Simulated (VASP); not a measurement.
Consider the following.

```
HgSe
1.0
    0.00000     3.18930     3.18930
    3.18930     0.00000     3.18930
    3.18930     3.18930     0.00000
Hg Se
1 1
Direct
  0.00000   0.00000   0.00000
  0.25000   0.25000   0.25000
```

Computed with optB88-vdW, VASP's PBE PAW potentials (set 64) (plane waves; VASP 6.6.1). Settings: 520 eV cut-off, 10×10×10 Γ-centred mesh, first-order Methfessel-Paxton smearing of 0.10 eV, potentials Hg Se.

**Question.** Give the stress tensor in GPa (positive for a compressed cell).

**Answer.** 
```
-2.26   0.00   0.00
 0.00  -2.26   0.00
 0.00   0.00  -2.26
```
The pressure is its mean diagonal, -2.26 GPa.

The compound is HgSe in the zinc blende structure. This cell is one point of a volume scan, at 1.06 of the reference volume.
